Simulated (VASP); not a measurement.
All values below come from PBE GGA, VASP's PBE PAW potentials (set 64) (plane waves; VASP).

Input for VASP

INCAR:
```
ALGO = Exact
EDIFF = 1E-8
ENCUT = 500
GGA = PE
ISMEAR = 0
LASPH = .TRUE.
LCHARG = .FALSE.
LOPTICS = .TRUE.
LREAL = .FALSE.
LWAVE = .TRUE.
NBANDS = 128
NELM = 1
PREC = Normal
SIGMA = 0.01
SYSTEM = KCl
```

**KPOINTS**
```
kpoints
0
gamma
6 6 6
0 0 0
```

**POSCAR**
```
KCl
6.290
  0.0000000000   0.5000000000   0.5000000000
  0.5000000000   0.0000000000   0.5000000000
  0.5000000000   0.5000000000   0.0000000000
K Cl
1 1
Cart
  0.0000000000   0.0000000000   0.0000000000
  0.5000000000   0.5000000000   0.5000000000
```

POTCAR, in this order: K_sv_GW Cl_GW (PBE.64 set). Program: vasp_std. Read from the step before: WAVECAR.

Output of the run:

OSZICAR:
```
       N       E                     dE             d eps       ncg     rms          rms(c)
DIA:   1    -0.927408429475E+01   -0.92741E+01    0.00000E+00     0   0.000E+00
   1 F= -.92740843E+01 E0= -.92740843E+01  d E =-.410587-103
 imaginary and real dielectric function
```

**OUTCAR**
```


 plasma frequency squared (from intraband transitions) (eV^2)
  --------------------------------------------------------------------------------------
       0.000       0.000      -0.000
       0.000       0.000       0.000
      -0.000       0.000       0.000

 plasma frequency squared (from interband transitions, int dw w eps(2)(w)) (eV^2)
  --------------------------------------------------------------------------------------
     300.774       0.000       0.000      -0.000       0.000       0.000
       0.000       0.000     300.774       0.000       0.000       0.000
       0.000      -0.000       0.000      -0.000     300.774       0.000
```
(Selected blocks of OUTCAR.)

File OUTCAR:
```
 val. band max:       -0.6332552283   @ k =   0.0000   0.0000   0.0000

 cond. band min:       4.5610922323   @ k =   0.0000   0.0000   0.0000



 k-point     1 :       0.0000    0.0000    0.0000
  band No.  band energies     occupation
      1     -27.8208      2.00000
      2     -12.7541      2.00000
      3     -11.2815      2.00000
      4     -11.2815      2.00000
      5     -11.2815      2.00000
      6      -0.6333      2.00000
      7      -0.6333      2.00000
      8      -0.6333      2.00000
      9       4.5611      0.00000
     10       7.7326      0.00000
     11       7.7326      0.00000
     12       7.7326      0.00000
     13       8.5913      0.00000
     14       8.5913      0.00000
     15      12.3423      0.00000
     16      15.3689      0.00000
     17      15.3689      0.00000
     18      15.3689      0.00000
     19      17.3095      0.00000
     20      17.3095      0.00000
     21      17.3095      0.00000
     22      17.6602      0.00000
     23      17.6602      0.00000
     24      21.0847      0.00000
     25      21.0847      0.00000
     26      21.0847      0.00000
     27      23.0387      0.00000
     28      24.6682      0.00000
     29      24.6682      0.00000
     30      24.6682      0.00000
     31      25.1701      0.00000
     32      25.1701      0.00000
     33      27.2862      0.00000
     34      27.2862      0.00000
     35      27.2862      0.00000
     36      29.9632      0.00000
     37      36.5674      0.00000
     38      36.5674      0.00000
     39      36.5674      0.00000
     40      36.7454      0.00000
     41      36.7454      0.00000
     42      36.7455      0.00000
     43      36.8249      0.00000
     44      36.8249      0.00000
     45      37.6449      0.00000
     46      37.6449      0.00000
     47      37.6449      0.00000
     48      38.9708      0.00000
     49      39.2193      0.00000
     50      39.2193      0.00000
     51      39.2193      0.00000
     52      39.5713      0.00000
...
```

This step diagonalises the Hamiltonian once, without a self-consistency loop, to get the empty bands and the optical response. Total energies and stresses are best taken from a self-consistent run.

The compound is KCl in the rock salt structure. The cell was not relaxed at this level.
